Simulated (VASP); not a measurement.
```
Cr
1.0
    2.81549     0.00000     0.00000
    0.00000     2.92647     0.00000
    0.00000     0.00000     2.83079
Cr
2
Direct
  0.00000   0.00000   0.00000
  0.50954   0.50000   0.50000
```
Starting moments (μB, in the order of the record's atoms Cr Cr): 1.5 -1.5.

The base run (VASP): PBE GGA, plane waves, VASP's PBE PAW potentials (set 64). Settings: 400 eV cut-off, 12×11×12 Γ-centred mesh, first-order Methfessel-Paxton smearing of 0.10 eV, potentials Cr_pv.

One setting is varied; ΔE counts from the most expensive setting. The base run took about 3 core-minutes. Costs are core time on shared hosts, one run each; read them as rough ratios.

The pressure holds a Pulay error that is large at low cut-offs. From 300 eV up, the pressure still scatters by about 1 GPa and doesn't converge steadily.

```json
[
 {"setting": "ENCUT = 150", "cost over the base run": "(withheld)", "electronic steps": "(withheld)", "ΔE (meV/atom)": "(withheld)", "pressure (GPa)": "(withheld)"},
 {"setting": "ENCUT = 300", "cost over the base run": "within a factor of 2", "electronic steps": "16", "ΔE (meV/atom)": "-5.5", "pressure (GPa)": "0.71"},
 {"setting": "ENCUT = 250", "cost over the base run": "within a factor of 2", "electronic steps": "16", "ΔE (meV/atom)": "73.6", "pressure (GPa)": "-28.07"},
 {"setting": "ENCUT = 350", "cost over the base run": "within a factor of 2", "electronic steps": "16", "ΔE (meV/atom)": "-3.0", "pressure (GPa)": "1.02"},
 {"setting": "base run", "cost over the base run": "reference", "electronic steps": "16", "ΔE (meV/atom)": "1.9", "pressure (GPa)": "0.28"},
 {"setting": "ENCUT = 550", "cost over the base run": "within a factor of 2", "electronic steps": "16", "ΔE (meV/atom)": "0.2", "pressure (GPa)": "1.88"},
 {"setting": "ENCUT = 700", "cost over the base run": "within a factor of 2", "electronic steps": "16", "ΔE (meV/atom)": "0.0", "pressure (GPa)": "1.75"}
]
```

### Question
What belongs in the gaps?

### Answer

- ENCUT = 150, cost over the base run: about 1/2
- ENCUT = 150, electronic steps: 20
- ENCUT = 150, ΔE (meV/atom): 10354.3
- ENCUT = 150, pressure (GPa): -1197.55

Left out are runs that failed, have no time on record or changed the cell.

The compound is Cr in the bcc, AFM order structure. The cell was not relaxed at this level, it is distorted from the ideal structure.
